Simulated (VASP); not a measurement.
VASP ran on this input.

### INCAR
```
SYSTEM = TiS2
PREC = Accurate
ENCUT = 180
EDIFF = 1E-6
NELM = 100
ALGO = Normal
LREAL = .FALSE.
LASPH = .TRUE.
ISMEAR = 1
SIGMA = 0.1
GGA = PE
LMAXMIX = 4
LWAVE = .FALSE.
LCHARG = .FALSE.
ISIF = 3
IBRION = 2
NSW = 40
EDIFFG = -0.01
```

**KPOINTS**
```
Automatic mesh
0
Gamma
8 8 4
0 0 0
```

### POSCAR
```
TiS2
1
    1.7391000000    -3.0122100000     0.0000000000
    1.7391000000     3.0122100000     0.0000000000
    0.0000000000     0.0000000000     5.8140000000
Ti S
1 2
Direct
  0.0000000000   0.0000000000   0.0000000000
  0.3333330000   0.6666670000   0.2500000000
  0.6666670000   0.3333330000   0.7500000000
```

POTCAR, in this order: Ti_sv S (PBE.64 set). Program: vasp_std.

Question: Does this input run properly? What does VASP do?

Answer: There is a fault: ENCUT is too low for a cell relaxation, so Pulay stress biases the volume. The run ends without an error. Against the sound run, the energy per atom (σ→0) falls by 0.391 eV/atom; the pressure falls by 0.04 GPa; the volume decreases by 26 %.

File standard output:
```
...
DAV:   6    -0.211189653550E+02   -0.14881E-05   -0.66637E-06  1344   0.119E-02    0.690E-03
DAV:   7    -0.211189639717E+02    0.13834E-05   -0.31197E-06  1312   0.714E-03    0.276E-03
DAV:   8    -0.211189648323E+02   -0.86066E-06   -0.24393E-07   584   0.312E-03
  14 F= -.21118965E+02 E0= -.21118764E+02  d E =-.245783E-03
 trial-energy change:   -0.000246  1 .order   -0.000247   -0.000359   -0.000136
 bond charge predicted
       N       E                     dE             d eps       ncg     rms          rms(c)
DAV:   1    -0.211192516571E+02   -0.28769E-03   -0.12375E-02  1168   0.108E+00    0.140E-01
DAV:   2    -0.211191379208E+02    0.11374E-03   -0.37930E-03  1464   0.488E-01    0.933E-02
DAV:   3    -0.211190162315E+02    0.12169E-03   -0.11625E-03  1360   0.215E-01    0.332E-02
DAV:   4    -0.211190018462E+02    0.14385E-04   -0.12049E-04  1160   0.924E-02    0.202E-02
DAV:   5    -0.211190047221E+02   -0.28760E-05   -0.86081E-06  1504   0.167E-02    0.114E-02
DAV:   6    -0.211190046162E+02    0.10593E-06   -0.26662E-06   952   0.767E-03
  15 F= -.21119005E+02 E0= -.21118804E+02  d E =-.285567E-03
 bond charge predicted
       N       E                     dE             d eps       ncg     rms          rms(c)
DAV:   1    -0.211192157259E+02   -0.21100E-03   -0.22522E-02  1120   0.146E+00    0.159E-01
DAV:   2    -0.211191151503E+02    0.10058E-03   -0.12817E-03  1216   0.294E-01    0.734E-02
DAV:   3    -0.211190746725E+02    0.40478E-04   -0.27020E-04  1520   0.149E-01    0.296E-02
DAV:   4    -0.211190637162E+02    0.10956E-04   -0.15094E-04  1336   0.711E-02    0.215E-02
DAV:   5    -0.211190636865E+02    0.29716E-07   -0.34448E-05  1664   0.405E-02    0.882E-03
DAV:   6    -0.211190658284E+02   -0.21419E-05   -0.25524E-06  1008   0.111E-02    0.428E-03
DAV:   7    -0.211190673055E+02   -0.14771E-05   -0.56141E-07   584   0.585E-03    0.927E-04
DAV:   8    -0.211190670356E+02    0.26988E-06   -0.21022E-07   568   0.363E-03
  16 F= -.21119067E+02 E0= -.21118841E+02  d E =-.624194E-04
 trial-energy change:   -0.000062  1 .order   -0.000058   -0.000196    0.000080
 bond charge predicted
       N       E                     dE             d eps       ncg     rms          rms(c)
DAV:   1    -0.211190898089E+02   -0.22503E-04   -0.16543E-03  1120   0.396E-01    0.430E-02
DAV:   2    -0.211190834968E+02    0.63120E-05   -0.95476E-05  1216   0.801E-02    0.200E-02
DAV:   3    -0.211190793590E+02    0.41378E-05   -0.20734E-05  1456   0.411E-02    0.816E-03
DAV:   4    -0.211190793366E+02    0.22440E-07   -0.11291E-05  1192   0.194E-02    0.575E-03
DAV:   5    -0.211190787131E+02    0.62350E-06   -0.22861E-06   752   0.113E-02
  17 F= -.21119079E+02 E0= -.21118860E+02  d E =-.740969E-04
 ZBRENT: interpolating
 bond charge predicted
       N       E                     dE             d eps       ncg     rms          rms(c)
DAV:   1    -0.211190783711E+02    0.96550E-06   -0.16699E-05  1128   0.396E-02    0.438E-03
DAV:   2    -0.211190786006E+02   -0.22953E-06   -0.11471E-06   656   0.796E-03
  18 F= -.21119079E+02 E0= -.21118860E+02  d E =-.739844E-04
 bond charge predicted
       N       E                     dE             d eps       ncg     rms          rms(c)
DAV:   1    -0.211192277939E+02   -0.14942E-03   -0.55238E-03  1208   0.900E-01    0.102E-01
DAV:   2    -0.211191946240E+02    0.33170E-04   -0.29551E-03  1368   0.428E-01    0.803E-02
DAV:   3    -0.211190860650E+02    0.10856E-03   -0.91170E-04  1352   0.196E-01    0.269E-02
DAV:   4    -0.211190784125E+02    0.76524E-05   -0.73110E-05  1624   0.694E-02    0.145E-02
DAV:   5    -0.211190800770E+02   -0.16644E-05   -0.25185E-06  1136   0.123E-02    0.993E-03
DAV:   6    -0.211190781302E+02    0.19468E-05   -0.10117E-06   624   0.848E-03    0.233E-03
DAV:   7    -0.211190779704E+02    0.15975E-06   -0.82025E-07   608   0.598E-03
  19 F= -.21119078E+02 E0= -.21118850E+02  d E =0.630152E-06
 trial-energy change:    0.000001  1 .order   -0.000002   -0.000036    0.000032
 bond charge predicted
       N       E                     dE             d eps       ncg     rms          rms(c)
DAV:   1    -0.211191196128E+02   -0.41483E-04   -0.12071E-03  1208   0.420E-01    0.486E-02
DAV:   2    -0.211191148517E+02    0.47610E-05   -0.65473E-04  1392   0.201E-01    0.375E-02
DAV:   3    -0.211190874917E+02    0.27360E-04   -0.20635E-04  1368   0.933E-02    0.130E-02
DAV:   4    -0.211190853808E+02    0.21109E-05   -0.16055E-05  1632   0.330E-02    0.657E-03
DAV:   5    -0.211190849445E+02    0.43630E-06   -0.49885E-07   704   0.593E-03
  20 F= -.21119085E+02 E0= -.21118861E+02  d E =-.634386E-05
 reached required accuracy - stopping structural energy minimisation
```

**OUTCAR**
```
------------------------ aborting loop because EDIFF is reached ----------------------------------------
  FORCE on cell =-STRESS in cart. coord.  units (eV):
  Direction    XX          YY          ZZ          XY          YZ          ZX
  --------------------------------------------------------------------------------------
  Total       -0.0109957     -0.0109957     -0.0073040      0.0000000     -0.0000000      0.0000000
  in kB       -0.3753414     -0.3753415     -0.2493244      0.0000000     -0.0000000      0.0000000
  external PRESSURE =      -0.3333358 kB  Pullay stress =       0.0000000 kB
  volume of cell :       46.94
      direct lattice vectors                 reciprocal lattice vectors
     1.609453511 -2.787655596 -0.000000000     0.310664456 -0.179362185 -0.000000000
     1.609453511  2.787655596  0.000000000     0.310664456  0.179362185 -0.000000000
     0.000000000  0.000000000  5.230703675     0.000000000 -0.000000000  0.191178867
  FREE ENERGIE OF THE ION-ELECTRON SYSTEM (eV)
  ---------------------------------------------------
  free  energy   TOTEN  =       -21.1190849445 eV

  energy  without entropy=      -21.1184134989  energy(sigma->0) =      -21.11886113

 reached required accuracy - stopping structural energy minimisation
```
(Selected blocks of OUTCAR.)

To mend it, set ENCUT = 400.

The mended run (PBE GGA, plane waves, VASP's PBE PAW potentials (set 64)) converges, and its OSZICAR ends with
```
  21 F= -.19946925E+02 E0= -.19946715E+02  d E =-.312428E-04
```

The compound is TiS2 in the 1T layered structure.
